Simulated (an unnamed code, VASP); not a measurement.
# Se (linear Se chain) in two plane-wave programs, part 2 of 2

One calculation is typed for both programs; each brings its own data sets. How far apart do they land? The cell is taken from a series of runs on this material, whose earlier steps may have relaxed, scaled, displaced or heated it; both programs get it as it stands.

VASP 6.6.1 and the unnamed code.

So far: The structure; the unnamed code: single point, PBE, pair 1; VASP: single point, PBE, pair 1; Differences.

## (5) VASP: single point, PBE, pair 2

Level of this step: PBE; plane waves and PAW (Se) (VASP).

With cell and atoms fixed, the geometry can't cause a difference; cores, projectors, grids and the points listed under the comparison can. The cell compared in this pair holds 1920.08 Å³, against 1875.08 Å³ for the pair before.

INCAR

```
SYSTEM = Se
PREC = Accurate
ENCUT = 400
EDIFF = 1E-06
NELM = 120
ISMEAR = -1
SIGMA = 0.05
LREAL = .FALSE.
ALGO = Normal
GGA = PE
NBANDS = 52
LORBIT = 11
LWAVE = .FALSE.
LCHARG = .FALSE.
ISIF = 2
LASPH = .TRUE.
GGA_COMPAT = .FALSE.
EFERMI = MIDGAP
KPAR = 2
```

POSCAR

```
Se
1.0
    7.5000000000      0.0000000000      0.0000000000
    0.0000000000      7.5000000000      0.0000000000
    0.0000000000      0.0000000000     34.1347356106
Se
13
Direct
    0.5000000000      0.5000000000      1.0000000000
    0.5000000000      0.5000000000      0.0694864830
    0.5000000000      0.5000000000      0.1389729670
    0.5000000000      0.5000000000      0.2084594500
    0.5000000000      0.5000000000      0.2779459335
    0.5000000000      0.5000000000      0.3474324170
    0.5000000000      0.5000000000      0.5135946160
    0.5000000000      0.5000000000      0.5830810995
    0.5000000000      0.5000000000      0.6525675830
    0.5000000000      0.5000000000      0.7220540660
    0.5000000000      0.5000000000      0.7915405500
    0.5000000000      0.5000000000      0.8610270330
    0.5000000000      0.5000000000      0.9305135165
```

KPOINTS

```
Automatic mesh
0
Gamma
1 1 4
0 0 0
```

PAW data sets: Se (PBE family, release 64).

The run is started by

```sh
mpirun -np 4 vasp_std
```

Numbers of over 12 decimals in the logs are rounded to 6 here.

Output:

```text
[... set-up lines as in an earlier step ...]
 entering main loop
       N       E                     dE             d eps       ncg     rms          rms(c)
DAV:   1     0.587416748320E+03    0.58742E+03   -0.18893E+04   312   0.805E+02
DAV:   2     0.885790135005E+02   -0.49884E+03   -0.48167E+03   504   0.170E+02
DAV:   3    -0.323041151288E+02   -0.12088E+03   -0.11970E+03   372   0.853E+01
DAV:   4    -0.373721504020E+02   -0.50680E+01   -0.49546E+01   376   0.228E+01
[...]
DAV:  27    -0.372282304321E+02   -0.56213E-05   -0.24261E-07   232   0.185E-03    0.101E-03
DAV:  28    -0.372282334875E+02   -0.30554E-05   -0.27553E-07   232   0.152E-03    0.945E-04
DAV:  29    -0.372282338846E+02   -0.39714E-06   -0.48136E-08   216   0.660E-04
   1 F= -.37228234E+02 E0= -.37174625E+02  d E =-.107219E+00
```

From OUTCAR (step 5):

```text
  Total        0.8388709      0.8388709     -7.8566276      0.0000000     -0.0000000      0.0000000
  in kB        0.6999816      0.6999816     -6.5558299      0.0000000     -0.0000000      0.0000000
  external PRESSURE =      -1.7186222 kB  Pullay stress =       0.0000000 kB

 POSITION                                       TOTAL-FORCE (eV/Angst)
 -----------------------------------------------------------------------------------
      3.75000      3.75000      0.00000         0.000000      0.000000      0.022134
      3.75000      3.75000      2.37190         0.000000      0.000000     -0.621334
      3.75000      3.75000      4.74381        -0.000000     -0.000000      1.066062
      3.75000      3.75000      7.11571         0.000000     -0.000000     -0.871295
      3.75000      3.75000      9.48761         0.000000     -0.000000      1.908325
      3.75000      3.75000     11.85951         0.000000     -0.000000     -1.607550
      3.75000      3.75000     17.53142         0.000000      0.000000      1.607550
      3.75000      3.75000     19.90332         0.000000      0.000000     -1.908325
      3.75000      3.75000     22.27522         0.000000      0.000000      0.871295
      3.75000      3.75000     24.64712         0.000000      0.000000     -1.066062
      3.75000      3.75000     27.01903         0.000000     -0.000000      0.621334
      3.75000      3.75000     29.39093         0.000000     -0.000000     -0.022134
      3.75000      3.75000     31.76283         0.000000     -0.000000     -0.000000
 -----------------------------------------------------------------------------------
    total drift:                                0.000000     -0.000000      0.000036

  FREE ENERGIE OF THE ION-ELECTRON SYSTEM (eV)
  ---------------------------------------------------
  free  energy   TOTEN  =       -37.2282338846 eV

  energy  without entropy=      -37.1210151678  energy(sigma->0) =      -37.17462453

[... 1 part as in an earlier step ...]

[... 2 further parts left out ...]
[key lines of the parts left out:]
E-fermi :  -4.0232
```

## (6) the unnamed code: single point, PBE, pair 2

The same cell, functional, mesh and smearing now go to the unnamed code, which takes its cutoff from its data sets.

The cell is taken from a series of runs on this material, whose earlier steps may have relaxed, scaled, displaced or heated it; both programs get it as it stands.

input.yaml

```yaml
crystal:
  lattice:
    - [7.5, 0.0, 0.0]
    - [0.0, 7.5, 0.0]
    - [0.0, 0.0, 34.1347356106]
  atoms:
    - { symbol: Se, position: [0.5, 0.5, 0.0] }
    - { symbol: Se, position: [0.5, 0.5, 0.069486483] }
    - { symbol: Se, position: [0.5, 0.5, 0.138972967] }
    - { symbol: Se, position: [0.5, 0.5, 0.20845945] }
    - { symbol: Se, position: [0.5, 0.5, 0.277945934] }
    - { symbol: Se, position: [0.5, 0.5, 0.347432417] }
    - { symbol: Se, position: [0.5, 0.5, 0.513594616] }
    - { symbol: Se, position: [0.5, 0.5, 0.5830811] }
    - { symbol: Se, position: [0.5, 0.5, 0.652567583] }
    - { symbol: Se, position: [0.5, 0.5, 0.722054066] }
    - { symbol: Se, position: [0.5, 0.5, 0.79154055] }
    - { symbol: Se, position: [0.5, 0.5, 0.861027033] }
    - { symbol: Se, position: [0.5, 0.5, 0.930513517] }
kpoints:
  mp_grid: { grid: [1, 1, 4] }
scf:
  occupations: { method: fermi_dirac, width: 0.05 }
hamiltonian:
  xc: pbe
output:
  transmission:
    e_range: [-2, 2]
    de: 0.035
    kmesh: [1, 1]
    reduced_basis: true
    leads: [[12, 0]]
  dos: { projected: true, e_range: [-4, 3] }
  write_potential: true
  write_density: true
  volumetric_format: npy
```

The run is started by

```sh
dft run input.yaml --threads 4 --pin off --max-ram 8192MiB --backend cpu --events-out ev --progress --plain --runs-dir out
```

Output:

```text
[...]
Crystal: 13 atoms, lattice volume = 1920.079 Å³
Basis set: ecut = 420 eV, 37563 PW (Γ)
Bands: 125, of which v1, the nominal top of the filled ones, is band 104 counted from 1 (103 counted from 0)
Symmetry: 16 space group operations
[...]
k-points: 3 of 4
[...]
basis      : 497 plane waves across, 43 finite elements along
  points     : 1, standing for a mesh of 1 x 1
[...]
filled         : 96.8 meV over the level at which it is neutral
    channels       : 3.000000e0 a spin
[...]
junction   : crystal 0 to crystal 0, -1.88 to 29.88 Å
    transmission   : 2.908567e-3 a spin
[...]
conductance    : 4.0290e11 S/m² at 300 K (4.0322e11 on every other energy)
[...]
resistance     : 2.4796e0 Ω µm² beyond half of each lead's own
[key lines of the parts left out:]
SCF converged after 10 iterations
Free energy (F): -71089.667533 eV
Fermi energy:    -3.246926 eV
```

Wall time 29 s (4 threads of Intel Xeon Platinum 8488C (Sapphire Rapids), shared host); peak memory 3.5 GiB.

## (7) Differences

What differs besides the data sets and the points named for the pairs above, as far as they apply: the data sets hold 208 valence electrons in the unnamed code (on its default PAW (the set named soft_2) files) and 78 in VASP. Total energies have different zeros and are not compared.

Compared:

```
              quantity  unnamed  VASP  difference
gap on the k mesh (eV)   0.186  0.190      -0.005
```

A gap on the mesh is an upper bound, since the band edges may lie between its points.

## (8) VASP: single point, PBE, pair 3

A single point takes one fixed geometry, so differences don't come from the geometry; what else differs is listed under the comparison. The cell compared in this pair holds 1970.70 Å³, against 1920.08 Å³ for the pair before.

INCAR is that of step 5.

POSCAR

```
Se
1.0
    7.5000000000      0.0000000000      0.0000000000
    0.0000000000      7.5000000000      0.0000000000
    0.0000000000      0.0000000000     35.0347356106
Se
13
Direct
    0.5000000000      0.5000000000      1.0000000000
    0.5000000000      0.5000000000      0.0677014600
    0.5000000000      0.5000000000      0.1354029195
    0.5000000000      0.5000000000      0.2031043790
    0.5000000000      0.5000000000      0.2708058390
    0.5000000000      0.5000000000      0.3385072985
    0.5000000000      0.5000000000      0.5260897825
    0.5000000000      0.5000000000      0.5937912420
    0.5000000000      0.5000000000      0.6614927020
    0.5000000000      0.5000000000      0.7291941615
    0.5000000000      0.5000000000      0.7968956210
    0.5000000000      0.5000000000      0.8645970810
    0.5000000000      0.5000000000      0.9322985405
```

KPOINTS is that of step 5.

The run is started by

```sh
mpirun -np 4 vasp_std
```

Output:

```text
[... set-up lines as in an earlier step ...]
 entering main loop
       N       E                     dE             d eps       ncg     rms          rms(c)
DAV:   1     0.583158349422E+03    0.58316E+03   -0.18831E+04   320   0.800E+02
DAV:   2     0.884509102747E+02   -0.49471E+03   -0.47800E+03   480   0.170E+02
DAV:   3    -0.324409654074E+02   -0.12089E+03   -0.11963E+03   376   0.856E+01
DAV:   4    -0.373731364230E+02   -0.49322E+01   -0.48518E+01   360   0.227E+01
[...]
DAV:  27    -0.372267839134E+02   -0.47693E-05   -0.24223E-07   240   0.147E-03    0.104E-03
DAV:  28    -0.372267864183E+02   -0.25049E-05   -0.18370E-07   232   0.118E-03    0.557E-04
DAV:  29    -0.372267870478E+02   -0.62945E-06   -0.38671E-08   208   0.619E-04
   1 F= -.37226787E+02 E0= -.37173431E+02  d E =-.106712E+00
```

From OUTCAR (step 8):

```text
  Total        0.8383396      0.8383396     -7.8660635      0.0000000      0.0000000      0.0000000
  in kB        0.6815680      0.6815680     -6.3950899      0.0000000      0.0000000      0.0000000
  external PRESSURE =      -1.6773180 kB  Pullay stress =       0.0000000 kB

 POSITION                                       TOTAL-FORCE (eV/Angst)
 -----------------------------------------------------------------------------------
      3.75000      3.75000      0.00000        -0.000000     -0.000000      0.021480
      3.75000      3.75000      2.37190        -0.000000     -0.000000     -0.622377
      3.75000      3.75000      4.74381        -0.000000      0.000000      1.068304
      3.75000      3.75000      7.11571        -0.000000      0.000000     -0.874467
      3.75000      3.75000      9.48761        -0.000000      0.000000      1.910558
      3.75000      3.75000     11.85951         0.000000      0.000000     -1.612314
      3.75000      3.75000     18.43142        -0.000000     -0.000000      1.612314
      3.75000      3.75000     20.80332         0.000000     -0.000000     -1.910558
      3.75000      3.75000     23.17522        -0.000000      0.000000      0.874467
      3.75000      3.75000     25.54712        -0.000000      0.000000     -1.068304
      3.75000      3.75000     27.91903        -0.000000     -0.000000      0.622377
      3.75000      3.75000     30.29093        -0.000000     -0.000000     -0.021480
      3.75000      3.75000     32.66283        -0.000000     -0.000000      0.000000
 -----------------------------------------------------------------------------------
    total drift:                                0.000000     -0.000000     -0.000000

  FREE ENERGIE OF THE ION-ELECTRON SYSTEM (eV)
  ---------------------------------------------------
  free  energy   TOTEN  =       -37.2267870478 eV

  energy  without entropy=      -37.1200749492  energy(sigma->0) =      -37.17343100

[... 1 part as in an earlier step ...]

[... 2 further parts left out ...]
[key lines of the parts left out:]
E-fermi :  -4.0570
```

## (9) the unnamed code: single point, PBE, pair 3

The same cell, functional, mesh and smearing now go to the unnamed code, which takes its cutoff from its data sets.

The cell is taken from a series of runs on this material, whose earlier steps may have relaxed, scaled, displaced or heated it; both programs get it as it stands.

input.yaml, the sections that differ from step 6:

```yaml
crystal:
  lattice:
    - [7.5, 0.0, 0.0]
    - [0.0, 7.5, 0.0]
    - [0.0, 0.0, 35.0347356106]
  atoms:
    - { symbol: Se, position: [0.5, 0.5, 0.0] }
    - { symbol: Se, position: [0.5, 0.5, 0.06770146] }
    - { symbol: Se, position: [0.5, 0.5, 0.135402919] }
    - { symbol: Se, position: [0.5, 0.5, 0.203104379] }
    - { symbol: Se, position: [0.5, 0.5, 0.270805839] }
    - { symbol: Se, position: [0.5, 0.5, 0.338507298] }
    - { symbol: Se, position: [0.5, 0.5, 0.526089782] }
    - { symbol: Se, position: [0.5, 0.5, 0.593791242] }
    - { symbol: Se, position: [0.5, 0.5, 0.661492702] }
    - { symbol: Se, position: [0.5, 0.5, 0.729194161] }
    - { symbol: Se, position: [0.5, 0.5, 0.796895621] }
    - { symbol: Se, position: [0.5, 0.5, 0.864597081] }
    - { symbol: Se, position: [0.5, 0.5, 0.93229854] }
# kpoints, scf, hamiltonian, output: as in step 6
```

The run is started by

```sh
dft run input.yaml --threads 4 --pin off --max-ram 8192MiB --backend cpu --events-out ev --progress --plain --runs-dir out
```

Output:

```text
[...]
Crystal: 13 atoms, lattice volume = 1970.704 Å³
Basis set: ecut = 420 eV, 38589 PW (Γ)
Bands: 125, of which v1, the nominal top of the filled ones, is band 104 counted from 1 (103 counted from 0)
Symmetry: 16 space group operations
[...]
k-points: 3 of 4
[...]
basis      : 497 plane waves across, 44 finite elements along
  points     : 1, standing for a mesh of 1 x 1
[...]
filled         : 97.8 meV over the level at which it is neutral
    channels       : 3.000000e0 a spin
[...]
junction   : crystal 0 to crystal 0, -1.88 to 30.78 Å
    transmission   : 2.686599e-4 a spin
[...]
conductance    : 3.7249e10 S/m² at 300 K (3.7280e10 on every other energy)
[...]
resistance     : 2.6844e1 Ω µm² beyond half of each lead's own
[key lines of the parts left out:]
SCF converged after 11 iterations
Free energy (F): -71089.665973 eV
Fermi energy:    -3.300734 eV
```

It took 32 s on 4 threads of Intel Xeon Platinum 8488C (Sapphire Rapids), shared host; peak memory 3.6 GiB.

## (10) Side by side

What differs besides the data sets and the points named for the pairs above, as far as they apply: the data sets hold 208 valence electrons in the unnamed code (on its default PAW (the set named soft_2) files) and 78 in VASP. Total energies have different zeros and are not compared.

The two programs side by side:

| quantity | unnamed code | VASP | difference |
| --- | --- | --- | --- |
| gap on the k mesh (eV) | 0.201 | 0.205 | -0.005 |

A gap on the mesh is an upper bound, since the band edges may lie between its points.

## (11) Summary of results

```json
{
  "difference in gap on the k mesh (single point, PBE, pair 1)": "-0.0046 eV",
  "difference in gap on the k mesh (single point, PBE, pair 2)": "-0.0045 eV",
  "difference in gap on the k mesh (single point, PBE, pair 3)": "-0.0047 eV"
}
```

**Reading.** The difference in gap on the k mesh is -0.0047 eV (single point, PBE, pair 3), within the 0.08 eV picked in this series as the mark of a large difference. The data sets hold unlike numbers of valence electrons (208 in the unnamed code and 78 in VASP), so part of the differences may come from the potentials. 1 further pair of this series is not shown here. Such differences can come from data sets, numerical settings and the points named under the comparisons, not from the functional's error against experiment.

[Lines on the potential files, build, host, timing and source positions are cut from VASP's logs without a mark.]

[Logs are printed without paths, hosts, clocks, repeated set-up lines and the standing remarks that a program may print on its own settings, such as how far it seeks lower states.]

[Hosts, paths, dates, database ids (printed as entryN), source tags and the programs' standing remarks are cut or masked in the printed files.]

[VASP runs that did not converge can be left out without a line of their own.]
